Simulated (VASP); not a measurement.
A convergence study with VASP on HfO2 (fluorite): a few settings are varied, all else stays as given below, so the limit is that of these other settings.

```xyz
3
Lattice="0.0000 2.5400 2.5400 2.5400 0.0000 2.5400 2.5400 2.5400 0.0000" Properties=species:S:1:pos:R:3 pbc="T T T"
Hf     0.0000     0.0000     0.0000
O      1.2700     1.2700     1.2700
O      3.8100     3.8100     3.8100
```

Method: PBE GGA, VASP's PBE PAW potentials (set 64) (plane waves; VASP 6.6.1). The last row used: 700 eV cut-off, 14×14×14 Γ-centred mesh, second-order Methfessel-Paxton smearing of 0.40 eV, potentials Hf_pv O.

Gaps are read on the run's mesh, which can miss a band edge.

```tsv
setting	E (eV/atom)	pressure (GPa)	gap on the mesh (eV)	irreducible k-points
ISMEAR = -1, SIGMA = 0.01, 4×4×4 mesh	-10.0866	-1.40	3.789	8
ISMEAR = -1, SIGMA = 0.1, 4×4×4 mesh	-10.0866	-1.40	3.789	8
ISMEAR = 0, SIGMA = 0.01, 4×4×4 mesh	-10.0866	-1.40	3.789	8
ISMEAR = 0, SIGMA = 0.2, 4×4×4 mesh	-10.0866	-1.40	3.789	8
ISMEAR = 1, SIGMA = 0.05, 4×4×4 mesh	-10.0866	-1.40	3.789	8
ISMEAR = 1, SIGMA = 0.2, 4×4×4 mesh	-10.0865	-1.41	3.789	8
ISMEAR = 2, SIGMA = 0.05, 4×4×4 mesh	-10.0866	-1.40	3.789	8
ISMEAR = 2, SIGMA = 0.2, 4×4×4 mesh	-10.0865	-1.40	3.789	8
ISMEAR = -1, SIGMA = 0.01, 8×8×8 mesh	-10.0870	-1.39	3.789	29
ISMEAR = -1, SIGMA = 0.2, 8×8×8 mesh	-10.0870	-1.39	3.789	29
ISMEAR = 0, SIGMA = 0.01, 8×8×8 mesh	-10.0870	-1.39	3.789	29
ISMEAR = 0, SIGMA = 0.4, 8×8×8 mesh	-10.0870	-1.39	3.789	29
ISMEAR = 1, SIGMA = 0.05, 8×8×8 mesh	-10.0870	-1.39	3.789	29
ISMEAR = 1, SIGMA = 0.4, 8×8×8 mesh	-10.0873	-1.42	3.791	29
ISMEAR = 2, SIGMA = 0.05, 8×8×8 mesh	-10.0870	-1.39	3.789	29
ISMEAR = 2, SIGMA = 0.4, 8×8×8 mesh	-10.0870	-1.40	3.789	29
ISMEAR = -1, SIGMA = 0.05, 14×14×14 mesh	-10.0870	-1.39	3.789	104
ISMEAR = -1, SIGMA = 0.2, 14×14×14 mesh	-10.0870	-1.39	3.789	104
ISMEAR = 0, SIGMA = 0.1, 14×14×14 mesh	-10.0870	-1.39	3.789	104
ISMEAR = 0, SIGMA = 0.4, 14×14×14 mesh	-10.0870	-1.39	3.789	104
ISMEAR = 1, SIGMA = 0.1, 14×14×14 mesh	-10.0870	-1.39	3.789	104
ISMEAR = 1, SIGMA = 0.4, 14×14×14 mesh	-10.0871	-1.41	3.790	104
ISMEAR = 2, SIGMA = 0.1, 14×14×14 mesh	-10.0870	-1.39	3.789	104
ISMEAR = 2, SIGMA = 0.4, 14×14×14 mesh	-10.0868	-1.39	3.789	104
```

 

Left out are rungs that failed or repeat a setting and relaxations that didn't move; long series are thinned to 24 rows.

The compound is HfO2 in the fluorite structure, the high-temperature cubic form, which is unstable at 0 K; the monoclinic form is the stable one. The cell was not relaxed at this level.
